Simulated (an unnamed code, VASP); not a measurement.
# MgO: VASP beside the unnamed code, part 2 of 2

Aim: how closely do two programs agree when they are given the same cell, functional and k mesh? The cell is taken from a series of runs on this material, whose earlier steps may have relaxed, scaled, displaced or heated it; both programs get it as it stands.

VASP 6.6.1 and the unnamed code.

So far. Step 2 (VASP: single point, HSE06): The run ends at a pressure of 0.49 GPa.

## Step 3: unnamed code: single point, HSE06

Level of this step: the unnamed code beside VASP: Kohn-Sham DFT, plane waves, HSE06 (unnamed code).

The unnamed code runs on its PAW soft_1 files.

The same cell, functional, mesh and smearing now go to the unnamed code.

input.yaml reads:

```yaml
crystal:
  lattice:
    - [2.95073262, 0.0, 0.0]
    - [0.0, 2.95073262, 0.0]
    - [0.0, 0.0, 4.2417851735]
  atoms:
    - { symbol: Mg, position: [0.0, 0.0, 0.0] }
    - { symbol: Mg, position: [0.5, 0.5, 0.5] }
    - { symbol: O, position: [0.0, 0.0, 0.5] }
    - { symbol: O, position: [0.5, 0.5, 0.0] }
kpoints:
  mp_grid: { grid: [6, 6, 5] }
scf:
  occupations: { method: fermi_dirac, width: 0.02 }
hamiltonian:
  xc: hse06
  pseudopotentials: { kind: paw, paw: { folder: soft_1 } }
basis:
  ecutwfc: 600
output:
  forces: true
  stress: true
```

On the command line:

```
dft run input.yaml --threads 8 --pin off --max-ram 18432MiB --backend cpu --events-out ev --progress --plain --runs-dir out
```

Numbers of over 12 decimals in the logs are rounded to 6 here.

Log:

```text
Warning: output.stress: scf.convergence.dr2_threshold = 1e-7 eV (the SCF's general default) is looser than the 4e-10 eV advised for a printed stress (1e-10 eV for each atom of the cell: 4). What an SCF threshold leaves in a stress goes as its square root, and in the free energy as the threshold itself, and one threshold admits the most on a small cell: [figures from the program's tests cut] Set scf.convergence.dr2_threshold to 4e-10 eV or tighter. The threshold is an SCF's pass mark: one that does not reach it within its budget of iterations ends unconverged, or closes short of it on a stop that the run arms, and scf.convergence.dr2_threshold's page says what that costs each kind of run
Warning: output.stress: scf.exx.energy_threshold = 1e-6 eV is looser than the 4e-8 eV advised for a stress under a hybrid functional (1e-8 eV for each atom of the cell: 4). Every SCF of the exchange loop can meet its threshold on dr2 while the loop round them stops early: no threshold on dr2 bounds what that leaves in the stress. Set scf.exx.energy_threshold to 4e-8 eV or tighter. The threshold is the loop's pass mark: a loop that does not reach it within its budget of cycles ends unconverged, and scf.exx.energy_threshold's page has the law
Engine: dft, aarch64-unknown-linux-gnu
Pseudopotentials: kind: paw
Pseudopotential: Mg, paw, valence charge 10, recommended cutoff 420 eV (normal), soft_1/Mg.paw
Pseudopotential: O, paw, valence charge 6, recommended cutoff 420 eV (normal), soft_1/O.paw
Functional definition: HSE06
  parameter a = 0.25
  parameter omega = 0.11/bohr
  exchange = pbe_x - a*pbe_x_sr(omega) + a*exact_x_sr(omega)
  correlation = pbe_c
Crystal: 4 atoms, lattice volume = 36.932 Å³
Basis set: ecut = 600 eV, 1245 PW (Γ), exchange–correlation on 48×48×72 points (8 copies of the dense FFT grid, shifted against one another)
Bands: 20, of which v1, the nominal top of the filled ones, is band 16 counted from 1 (15 counted from 0)
Symmetry: 32 space group operations
Space group: I4/mmm (ITA 139), of the structure as read, at distance tolerance 3.3e-5 Å
k-points: 30 of 180
Non-local potential: Mg, projectors of the file, l = 0: 3, l = 1: 2, l = 2: 1
Non-local potential: O, projectors of the file, l = 0: 2, l = 1: 2, l = 2: 1
PAW form: soft (Blöchl's): semilocal exchange-correlation on the pseudo side does not see the compensation charge
PAW frozen core: Mg, regenerated for the run's functional, and the local potential with it (the file was generated under x = pbe(κ = 0.804, μ = 0.219515), c = pbe(β = 0.066725))
PAW frozen core: O, regenerated for the run's functional, and the local potential with it (the file was generated under x = pbe(κ = 0.804, μ = 0.219515), c = pbe(β = 0.066725))
PAW one-centre angular grid: Mg, 110 points (default); XC on 96 Gauss nodes
PAW one-centre angular grid: O, 110 points (default); XC on 96 Gauss nodes
Initial density: superposition of atomic densities (chi_scale 0.1, normalization cell, long waves kept (reshape's long-wave potential 0.00 eV rms))
Initial wavefunctions: pseudopotential atomic-orbital guess
Functional: x = pbe(κ = 0.804, μ = 0.219515), c = pbe(β = 0.066725), warm-up for x = pbe(κ = 0.804, μ = 0.219515) + 0.25 (exact − pbe) at short range (hse, ω = 0.207870 Å⁻¹), c = pbe(β = 0.066725); HSE06 as pw.x's `hse` composes it (authors' and Libxc's form: `xc: wpbeh`)
SCF iter   1: F=—  HF=-4988.129532 eV  |F-HF|=—  |Δ(HF+E_count)|=         —  Δρ=7.16e-2  dr2=1.01e0  ethr=1.00e-1  ⟨swp⟩=5.8  Hψ=1790  notcnv=0
preconditioner: auto → none  [insulator: Δε(μ)=4.477 eV  Ē_g=15.949 eV  σ=0.020 eV  W_gap=1.00  n_scr=14 (ndim 8)  ℏωp=24.4 eV  f_vac=0.000  D(μ)=0.00/eV (n_scr^D=0)]
SCF iter   2: F=—  HF=-4988.151440 eV  |F-HF|=—  |Δ(HF+E_count)|=   2.19e-2  Δρ=2.83e-2  dr2=1.80e-1  ethr=3.14e-3  ⟨swp⟩=3.7  Hψ=1528  notcnv=0  defer=5
iter 3 solved again at ethr=2.18e-5 eV; its pass at ethr=5.63e-4 eV (dr2=6.96e-3 eV) is discarded
SCF iter   3: F=—  HF=-4988.251946 eV  |F-HF|=—  |Δ(HF+E_count)|=   1.01e-1  Δρ=5.47e-3  dr2=6.79e-3  ethr=2.18e-5  ⟨swp⟩=4.3  Hψ=2741  notcnv=0  defer=13
SCF iter   4: F=-4988.259229 eV  HF=-4988.259221 eV  |F-HF|=8.61e-6  |Δ(HF+E_count)|=   7.28e-3  Δρ=5.47e-4  dr2=8.64e-5  ethr=2.12e-5  ⟨swp⟩=3.2  Hψ=1498  notcnv=0  defer=6
SCF 1 stopped early in 4 iterations: F = -4988.259229 eV  dr2 = 8.64e-5
  greatest PAW one-centre occupation: 1.000 electrons in one spin orbital (limit 2), on the Mg atom at site 1 (counted from 0), in its partial waves of l = 0
Initial density: handed on by an earlier stage of this run
Initial wavefunctions: those handed on with the density
Functional: x = pbe(κ = 0.804, μ = 0.219515) + 0.25 (exact − pbe) at short range (hse, ω = 0.207870 Å⁻¹), c = pbe(β = 0.066725); HSE06 as pw.x's `hse` composes it (authors' and Libxc's form: `xc: wpbeh`)
Exchange kernel: α = 0.2500, screened, ω = 0.2079 Å⁻¹, Wigner–Seitz truncation, v(0) = 1043.1198 eV·Å³, q-mesh 6×6×5, nearest image of the exchange supercell L = 17.70 Å, pair-density grid 18×18×24, without the augmentation charges, whose exchange is taken in its separable form by FFT convolution over the k-point mesh (sized by the pseudopotential files, 24×24×36 at the most), smooth part of the exact exchange by density-matrix convolution
Frozen-core exchange: fock
SCF iter   1: F=—  HF=-4988.696534 eV  |F-HF|=—  |Δ(HF+E_count)|=         —  Δρ=8.58e-3  dr2=1.37e-2  ethr=2.70e-6  ⟨swp⟩=5.7  Hψ=2589  notcnv=0
preconditioner: auto → none  [insulator: Δε(μ)=6.543 eV  Ē_g=18.476 eV  σ=0.020 eV  W_gap=1.00  n_scr=14 (ndim 8)  ℏωp=24.4 eV  f_vac=0.000  D(μ)=0.00/eV (n_scr^D=0)]
SCF iter   2: F=—  HF=-4988.691394 eV  |F-HF|=—  |Δ(HF+E_count)|=   5.14e-3  Δρ=3.35e-3  dr2=1.97e-3  ethr=2.70e-6  ⟨swp⟩=3.0  Hψ=1690  notcnv=0
SCF iter   3: F=—  HF=-4988.697562 eV  |F-HF|=—  |Δ(HF+E_count)|=   6.17e-3  Δρ=1.41e-3  dr2=8.09e-4  ethr=2.70e-6  ⟨swp⟩=3.6  Hψ=1598  notcnv=0  defer=1
SCF iter   4: F=—  HF=-4988.697347 eV  |F-HF|=—  |Δ(HF+E_count)|=   2.15e-4  Δρ=3.59e-4  dr2=4.37e-5  ethr=2.46e-6  ⟨swp⟩=3.2  Hψ=1402  notcnv=0
SCF iter   5: F=-4988.697372 eV  HF=-4988.697375 eV  |F-HF|=3.18e-6  |Δ(HF+E_count)|=   2.84e-5  Δρ=4.75e-5  dr2=1.47e-6  ethr=1.23e-7  ⟨swp⟩=3.5  Hψ=1299  notcnv=0  defer=1
SCF 2 stopped early in 5 iterations: F = -4988.697372 eV  dr2 = 1.47e-6
hybrid outer 1: dexx = +7.146e-3 eV, tail = 6.99e-5 eV
Exchange kernel: α = 0.2500, screened, ω = 0.2079 Å⁻¹, Wigner–Seitz truncation, v(0) = 1043.1198 eV·Å³, q-mesh 6×6×5, nearest image of the exchange supercell L = 17.70 Å, pair-density grid 18×18×24, without the augmentation charges, whose exchange is taken in its separable form by FFT convolution over the k-point mesh (sized by the pseudopotential files, 24×24×36 at the most), smooth part of the exact exchange by density-matrix convolution
Frozen-core exchange: fock
SCF iter   1: F=—  HF=-4988.697293 eV  |F-HF|=—  |Δ(HF+E_count)|=         —  Δρ=8.98e-5  dr2=2.52e-6  ethr=1.09e-6  ⟨swp⟩=3.8  Hψ=1302  notcnv=0
preconditioner: auto → none  [insulator: Δε(μ)=6.579 eV  Ē_g=18.471 eV  σ=0.020 eV  W_gap=1.00  n_scr=14 (ndim 8)  ℏωp=24.4 eV  f_vac=0.000  D(μ)=0.00/eV (n_scr^D=0)]
SCF iter   2: F=—  HF=-4988.697293 eV  |F-HF|=—  |Δ(HF+E_count)|=   5.18e-7  Δρ=2.20e-5  dr2=1.26e-7  ethr=7.62e-9  ⟨swp⟩=4.0  Hψ=1662  notcnv=0
SCF iter   3: F=-4988.697293 eV  HF=-4988.697293 eV  |F-HF|=7.88e-9  |Δ(HF+E_count)|=   2.27e-7  Δρ=5.20e-6  dr2=3.65e-9  ethr=2.70e-10  ⟨swp⟩=3.5  Hψ=1639  notcnv=0  defer=2
SCF 3 converged in 3 iterations: F = -4988.697293 eV  dr2 = 3.65e-9
  Residual-converged pass: ⟨swp⟩=3.0  Hψ=1424  notcnv=0  max |occ|·‖R‖ = 2.3e-6 eV (tolerance 2.4e-6 eV)  dr2=3.66e-9  dr2_onsite=7.00e-9  max |Δocc| = 0.0e0
hybrid outer 2: dexx = +2.101e-7 eV, tail = 4.30e-8 eV, Δε = 2.46e-3 eV (about 1.35e-4 eV left of the loop's levels)
hybrid SCF converged: 2 outer / 8 inner (+4 warm-up), last move |dexx| = 2.10e-7 eV, tail = 4.30e-8 eV
Stability not checked: this state was not tested for a lower state beside it, because the functional holds exact exchange (a hybrid, or Hartree-Fock), whose exchange loop this test does not read (fock_operator; see scf.lower_state_search)
Free energy (F): -4988.697293 eV
Frozen-core exchange: fock
Harris-Foulkes:  -4988.697293 eV  (|F-HF|=7.88e-9)
Internal energy: -4988.697293 eV  (E = F + TS)
E sigma→0 (E₀):  -4988.697293 eV
Fermi energy:    10.262054 eV
--- Per-component energies (eV) ---
  E_band       = -677.405640
  E_kinetic    = 489.895158
  E_local      = -3372.134277  (includes V_loc(G=0)·N_el)
  E_nonlocal   = 489.795518
  E_hartree    = 1120.689806
  E_xc         = -162.630999
  E_vxc        = -206.430468  (∫ρ·V_xc dr)
  E_exx        = -143.079063  (= α·E_x^exact, valence–valence)
  E_paw        = -822.583865  (= ΣΔE_a)
  E_vpaw       = -33.756450  (= ΣTr[D̂ρ^β])
  E_aug_tail   = 0.000333  (compensation charges beyond the density's cutoff)
  E_ewald      = -2588.526821
  E_core_change = -0.123082  (= ΣΔE_core)
  E_smearing   = -0.000000  (= −TS)
  E_closure    = -0.000000  (closes the sum)
  Σ components = -4988.697293   (vs F -4988.697293, Δ=9.09e-13)
--- Forces (eV/Å), atoms counted from 1 ---
  atom   1  Mg     0.00000000     0.00000000     0.00000000
  atom   2  Mg     0.00000000    -0.00000000     0.00000000
  atom   3  O      0.00000000     0.00000000     0.00000000
  atom   4  O      0.00000000    -0.00000000     0.00000000
  max |Σ_I F_I| component: 1.75e-29 eV/Å
--- Stress (GPa, compression-positive) ---
        1.966957      -0.000000       0.000000
        0.000000       1.966957       0.000000
        0.000000       0.000000      -1.429073
  P = ⅓ Tr σ = 0.8349 GPa (8.349 kbar)
--- Band table (eV; the first three rows and the last of 30) ---
  k-point 0: bands = [... 12 lower, 5.5140, 6.9253, 6.9253, 6.9712, 13.5492, 17.9541]
  k-point 1: bands = [... 12 lower, 5.6291, 6.2457, 6.7665, 6.7665, 14.3909, 18.2885]
  k-point 2: bands = [... 12 lower, 5.9471, 5.9471, 6.3789, 6.3789, 16.1480, 17.9114]
  k-point 29: bands = [... 12 lower, 4.1836, 4.1836, 5.1336, 5.1336, 19.9007, 19.9007]
  guard bands above this table: 2 of the run's 20 bands. The solve was not asked for them (output.publish_guard_bands: true or output.eigenvalues: true publishes all)
```

Together with a second run for the bands (not shown), it took 6.8 min on 8 threads of Arm Neoverse N1, shared host.

The run ends at a pressure of 0.83 GPa.

## Step 4: Comparison

Known differences besides the potentials themselves: exact exchange at q = 0 is treated differently, which shows on coarse meshes; VASP keeps PBE cores, the unnamed code makes them for the functional; the data sets hold 32 valence electrons in the unnamed code (on its PAW soft_1 files) and 16 in VASP; the cutoff is 600 eV in the unnamed code and 520 eV in VASP; VASP takes a coarser grid for exact exchange (PRECFOCK = Fast). Total energies have different zeros and are not compared.

Both answers:

| quantity | unnamed code | VASP | difference |
| --- | --- | --- | --- |
| pressure (GPa) | 0.83 | 0.49 | +0.34 |
| gap on the k mesh (eV) | 6.578 | 6.529 | +0.049 |

A gap on the mesh is an upper bound, since the band edges may lie between its points.

## Step 5: Results

| Quantity | Value |
| --- | --- |
| difference in gap on the k mesh (single point, HSE06) | 0.049 eV |

**Reading.** The difference in gap on the k mesh is 0.049 eV (single point, HSE06), within the 0.08 eV picked in this series as the mark of a large difference. The data sets hold unlike numbers of valence electrons (32 in the unnamed code and 16 in VASP), so part of the differences may come from the potentials. Such differences can come from data sets, numerical settings and the points named under the comparisons, not from the functional's error against experiment.

[Lines on the potential files, build, host, timing and source positions are cut from VASP's logs without a mark.]

[Logs are printed without paths, hosts, clocks, repeated set-up lines and the standing remarks that a program may print on its own settings, such as how far it seeks lower states.]

[Hosts, paths, dates, database ids (printed as entryN), source tags and the programs' standing remarks are cut or masked in the printed files.]

[VASP runs that did not converge can be left out without a line of their own.]
